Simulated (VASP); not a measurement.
A run of VASP 6.6.1 is set up as follows.

INCAR

```
PREC     = Accurate       # precision mode
ENCUT    = 520            # plane-wave cutoff, eV
EDIFF    = 1E-6           # SCF threshold, eV
ISMEAR   = 0              # smearing method
SIGMA    = 0.02           # smearing width, eV
LREAL    = False          # projectors in reciprocal space
LASPH    = True           # aspherical terms in the spheres
NELM     = 100            # most SCF steps
ALGO     = Fast           # electronic algorithm
ISIF     = 2              # what is computed and relaxed
LWAVE    = False          # write WAVECAR
LCHARG   = True           # write CHGCAR
LDIPOL   = True         
IDIPOL   = 3            
DIPOL    = 0.5 0.5 0.500
GGA      = PE             # functional
IVDW     = 12             # dispersion correction
LELF     = True           # ELF
LVHAR    = True         
LVACPOTAV= True         
NBANDS   = 26             # bands
```

KPOINTS

```
regular mesh
0
Gamma
  9 9 1
```

Contents of POSCAR:

```
Hf2CO2
1.0
    3.3256063083      0.0000000000      0.0000000000
   -1.6628031541      2.8235877902      0.0000000000
    0.0000000000      0.0000000000     34.0000000000
Hf C O
2 1 2
Direct
    0.3310375844      0.6620751688      0.5403564843
    0.6689624156      0.3379248312      0.4596435157
    0.0000000000      0.0000000000      0.5000000000
    0.6674210590      0.3348421180      0.5674783787
    0.3325789410      0.6651578820      0.4325216213
```

Potentials or basis: VASP PAW PBE potentials, release 64 (Hf_pv, C, O).

Launch:

```console
$ cat potpaw_PBE.64/Hf_pv/POTCAR potpaw_PBE.64/C/POTCAR potpaw_PBE.64/O/POTCAR > POTCAR
$ mpirun -np 1 vasp_std > vasp.out
```

Question: Predict the band gap on the k mesh.

Answer: 1.04 eV, indirect (least direct gap 2.09 eV).

Question: Estimate the largest force.

Answer: 0.169 eV/Å.

Forces in eV/Å, atoms in the order of the input:
```
Hf   0.000  0.009  0.080
Hf   0.000 -0.009 -0.080
C    0.000  0.000  0.000
O    0.000 -0.002 -0.169
O    0.000  0.002  0.169
```

Caveat: spin-orbit coupling is left out, which moves the levels of the heavy elements.

Run time: the PBE+D3(BJ) single point behind this (5 atoms in its input) took 6 min of wall time on one MPI rank of Intel Xeon Platinum 8375C (Ice Lake). The host was shared with other jobs, which can slow a run.
